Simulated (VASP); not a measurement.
# CrAuS2 (P1) in VASP: single point with r2SCAN+U

Aim: the single point of CrAuS2 with r2SCAN+U.

All numbers are computed with VASP 6.6.1; they aren't measurements. Logs are shortened: lines on timing, memory, paths and dates and some standing lists are left out, and cuts for length are marked.

### Step 1. The cell of the first run

The typed cell holds 4 atoms: a = 3.507 Å, b = 3.518 Å, c = 7.447 Å, α = 75.99°, β = 90.66°, γ = 59.25°.

### Step 2. Single point, r2SCAN+U

The input, POSCAR:

```
CrAuS2
1.0
    1.7303910000      3.0498370000     -0.0284620000
   -1.7421580000      3.0566310000      0.0134770000
   -1.8243980000      1.0033630000      7.1503700000
Au Cr S
1 1 2
Direct
    0.9027590000      0.3005040000      0.4890910000
    0.4020250000      0.3934030000      0.0125800000
    0.9326430000      0.0573580000      0.8386410000
    0.5827260000      0.6215260000      0.1801070000
```

The input, INCAR.step1:

```
ALGO = Normal
EDIFF = 1E-4
ENCUT = 520
GGA = PE
ISMEAR = -1
LASPH = True
LCHARG = False
LDAU = True
LDAUJ = 0 0 0
LDAUL = -1 2 -1
LDAUTYPE = 2
LDAUU = 0 4.66 0
LMAXMIX = 4
LREAL = False
LWAVE = True
NBANDS = 26
NELM = 150
PREC = Accurate
SIGMA = 0.1
```

The input, INCAR.step2:

```
ALGO = Normal
EDIFF = 1E-6
ENCUT = 520
ISIF = 2
ISMEAR = -1
ISTART = 1
LASPH = True
LCHARG = False
LDAU = True
LDAUJ = 0 0 0
LDAUL = -1 2 -1
LDAUPRINT = 1
LDAUTYPE = 2
LDAUU = 0 4.66 0
LMAXMIX = 4
LMIXTAU = True
LREAL = False
LWAVE = False
METAGGA = R2SCAN
NBANDS = 26
NELM = 150
PREC = Accurate
SIGMA = 0.1
```

The input, KPOINTS:

```
Automatic mesh
0
Gamma
  6 6 3
  0.5 0 0.5
```

Potentials or basis: VASP PAW PBE potentials, release 64 (Au, Cr_pv, S).

Command:

```console
$ cat potpaw_PBE.64/Au/POTCAR potpaw_PBE.64/Cr_pv/POTCAR potpaw_PBE.64/S/POTCAR > POTCAR
$ cp INCAR.step1 INCAR
$ mpirun -np 1 vasp_std > vasp.out
$ cp INCAR.step2 INCAR
$ mpirun -np 1 vasp_std > vasp.out
```

OUTCAR:

```text
EDIFF = 1E-6
   ENCUT = 520
   ISIF = 2
   ISMEAR = -1
   ISTART = 1
   LASPH = True
   LREAL = False
   METAGGA = R2SCAN
   NELM = 150
   PREC = Accurate

 ion  position               nearest neighbor table
   1  0.903  0.301  0.489-   4 2.28   3 2.52
   2  0.402  0.393  0.013-   4 1.89   3 2.10   3 2.26   4 2.43   3 2.91   4 2.94
   3  0.933  0.057  0.839-   2 2.10   2 2.26   1 2.52   2 2.91
   4  0.583  0.622  0.180-   2 1.89   1 2.28   2 2.43   2 2.94

  LATTYP: Found a triclinic cell.
 ALAT       =     3.4728088913
 B/A-ratio  =     1.0130932640
 C/A-ratio  =     2.3807884553
 COS(alpha) =     0.0011838526
 COS(beta)  =     0.4399133407
 COS(gamma) =     0.4968821531

  Lattice vectors:

 A1 = (   3.4725490000,  -0.0067940000,  -0.0419390000)
 A2 = (   1.7421580000,  -3.0566310000,  -0.0134770000)
 A3 = (   3.5547890000,   2.0464740000,  -7.1788320000)

Analysis of symmetry for initial positions (statically):
=====================================================================
 Subroutine PRICEL returns:
 Original cell was already a primitive cell.

 Routine SETGRP: Setting up the symmetry group for a
 triclinic supercell.

 Subroutine GETGRP returns: Found  1 space group operations
 (whereof  1 operations were pure point group operations)
 out of a pool of  2 trial point group operations.

The static configuration has the point symmetry C_1 .

Analysis of symmetry for dynamics (positions and initial velocities):
=====================================================================
 Subroutine PRICEL returns:
 Original cell was already a primitive cell.

 Routine SETGRP: Setting up the symmetry group for a
 triclinic supercell.

 Subroutine GETGRP returns: Found  1 space group operations
 (whereof  1 operations were pure point group operations)
 out of a pool of  2 trial point group operations.

The dynamic configuration has the point symmetry C_1 .

[... 151 lines left out ...]
  0.0029  0.3572 -0.1794 -0.0503 -0.0499
  0.0438 -0.1794  0.7554 -0.0196 -0.1196
  0.0310 -0.0503 -0.0196  0.2697  0.0485
  0.2092 -0.0499 -0.1196  0.0485  0.4826

spin component  2

  0.3499  0.0029  0.0438  0.0310  0.2092
  0.0029  0.3572 -0.1794 -0.0503 -0.0499
  0.0438 -0.1794  0.7554 -0.0196 -0.1196
  0.0310 -0.0503 -0.0196  0.2697  0.0485
  0.2092 -0.0499 -0.1196  0.0485  0.4826

 occupancies and eigenvectors

  o =  0.1465  v = -0.6510  0.4171  0.2818  0.1652  0.5436  0.0000  0.0000  0.0000  0.0000  0.0000      0.0000  0.0000  0.0000  0.0000  0.0000  0.0000  0.0000  0.0000  0.0000  0.0000
  o =  0.1465  v =  0.0000  0.0000  0.0000  0.0000  0.0000 -0.6510  0.4171  0.2818  0.1652  0.5436      0.0000  0.0000  0.0000  0.0000  0.0000  0.0000  0.0000  0.0000  0.0000  0.0000
  o =  0.2405  v = -0.2458 -0.3549 -0.0715 -0.8560  0.2753  0.0000  0.0000  0.0000  0.0000  0.0000      0.0000  0.0000  0.0000  0.0000  0.0000  0.0000  0.0000  0.0000  0.0000  0.0000
  o =  0.2405  v =  0.0000  0.0000  0.0000  0.0000  0.0000 -0.2458 -0.3549 -0.0715 -0.8560  0.2753      0.0000  0.0000  0.0000  0.0000  0.0000  0.0000  0.0000  0.0000  0.0000  0.0000
  o =  0.3338  v =  0.0000  0.0000  0.0000  0.0000  0.0000  0.4368  0.7356  0.2390 -0.4586 -0.0258      0.0000  0.0000  0.0000  0.0000  0.0000  0.0000  0.0000  0.0000  0.0000  0.0000
  o =  0.3338  v =  0.4368  0.7356  0.2390 -0.4586 -0.0258  0.0000  0.0000  0.0000  0.0000  0.0000      0.0000  0.0000  0.0000  0.0000  0.0000  0.0000  0.0000  0.0000  0.0000  0.0000
  o =  0.6436  v =  0.0000  0.0000  0.0000  0.0000  0.0000  0.5685 -0.2633  0.1762  0.1693  0.7401      0.0000  0.0000  0.0000  0.0000  0.0000  0.0000  0.0000  0.0000  0.0000  0.0000
  o =  0.6436  v =  0.5685 -0.2633  0.1762  0.1693  0.7401  0.0000  0.0000  0.0000  0.0000  0.0000      0.0000  0.0000  0.0000  0.0000  0.0000  0.0000  0.0000  0.0000  0.0000  0.0000
  o =  0.8504  v = -0.0425 -0.2994  0.9096 -0.0307 -0.2834  0.0000  0.0000  0.0000  0.0000  0.0000      0.0000  0.0000  0.0000  0.0000  0.0000  0.0000  0.0000  0.0000  0.0000  0.0000
  o =  0.8504  v =  0.0000  0.0000  0.0000  0.0000  0.0000 -0.0425 -0.2994  0.9096 -0.0307 -0.2834      0.0000  0.0000  0.0000  0.0000  0.0000  0.0000  0.0000  0.0000  0.0000  0.0000

 number of electron      35.0000008 magnetization

 Free energy of the ion-electron system (eV)
  ---------------------------------------------------
  ext. energy  EPLUGINS =         0.00000000
  ---------------------------------------------------
  free energy    TOTEN  =       -76.06871232 eV

  energy without entropy =      -76.00970316  energy(sigma->0) =      -76.03920774

 E-fermi :   5.7782     XC(G=0): -11.1069

 val. band max:        5.7412284720   @ k =  -0.4167   0.3333   0.5000
 cond. band min:       5.7885649687   @ k =  -0.2500   0.1667   0.5000
 fundamental gap:      0.0473364968
 Fermi energy:         5.7782212003

 k-point     1 :       0.0833    0.0000    0.1667
  band No.  band energies     occupation
      1     -39.4413      2.00000
      2     -38.8432      2.00000
      3     -38.5222      2.00000
      4      -9.6168      2.00000
      5      -7.9596      2.00000
      6      -1.5872      2.00000
[... 685 lines left out ...]
     25      12.1542      0.00000
     26      13.8718      0.00000

 [... further k-points ...]

------------------------ aborting loop because EDIFF is reached ----------------------------------------

  FORCE on cell =-STRESS in cart. coord.  units (eV):
  Direction    XX          YY          ZZ          XY          YZ          ZX
  --------------------------------------------------------------------------------------
  -------------------------------------------------------------------------------------
  Total        3.8099182      7.0244054      6.6932759     -2.3443592      5.5676397      1.3393001
  in kB       80.7384407    148.8587172    141.8415386    -49.6808326    117.9874535     28.3819747
  external PRESSURE =     123.8128988 kB  Pullay stress =       0.0000000 kB

 VOLUME and BASIS-vectors are now :
 -----------------------------------------------------------------------------
  energy-cutoff  :      520.00
  volume of cell :       75.60
      direct lattice vectors                 reciprocal lattice vectors
     1.730391000  3.049837000 -0.028462000     0.288906205  0.164441766  0.050638655
    -1.742158000  3.056631000  0.013477000    -0.288820236  0.162967284 -0.096559815
    -1.824398000  1.003363000  7.150370000     0.001694357  0.000347399  0.140236465

 POSITION                                       TOTAL-FORCE (eV/Angst)
 -----------------------------------------------------------------------------------
      0.14630      4.16253      3.47554        -0.467575     -0.380714      1.320076
     -0.01266      2.44122      0.08381         2.630553     -6.434297     -2.763298
     -0.01610      3.86119      5.97082        -1.478094      1.214316     -2.830592
     -0.40304      3.85771      1.27962        -0.684885      5.600695      4.273814
 -----------------------------------------------------------------------------------
    total drift:                                0.000471     -0.000472     -0.003059

  FREE ENERGIE OF THE ION-ELECTRON SYSTEM (eV)
  ---------------------------------------------------
  free  energy   TOTEN  =       -76.0687123176 eV

  energy  without entropy=      -76.0097031578  energy(sigma->0) =      -76.03920774
```

It took 5.4 min on 1 thread of Intel Xeon 6975P-C (Granite Rapids), shared host; peak memory 0.29 GiB.

Results:

```yaml
Free_energy: -76.0687 eV
Pressure: 12.4 GPa
Largest_force: 7.480 eV/Å
Band_gap_on_the_k_mesh: zero (an odd number of electrons rules out a gap without spin polarisation)
```

Forces in eV/Å, atoms in the order of the input:
```
Au  -0.468 -0.381  1.320
Cr   2.631 -6.434 -2.763
S   -1.478  1.214 -2.831
S   -0.685  5.601  4.274
```

Levels at points of the mesh, in eV from the Fermi level:
```csv
k point,band 15,band 16,band 17,band 18,band 19,band 20
"(0.08, 0.00, 0.17)",-2.26,-1.77,-0.88,0.27,1.53,2.54
```

Eigenvalues of the final occupation matrices:
```
    site  spin  trace               eigenvalues
site 2 d     1   2.21  0.15 0.24 0.33 0.64 0.85
site 2 d     2   2.21  0.15 0.24 0.33 0.64 0.85
```

Caveat: the stress differs along the axes, from 8 to 15 GPa; the PAW data sets were made with another functional, which shifts forces and pressure a little; spin-orbit coupling is left out, which moves the levels of the heavy elements; an odd number of electrons without spin polarisation forces a metal; a magnetic or distorted state may lie lower; the run has no spin polarisation; U without spin polarisation on a metal has little footing.

The gap in the log of VASP goes by the Fermi energy; the results here count the filled bands.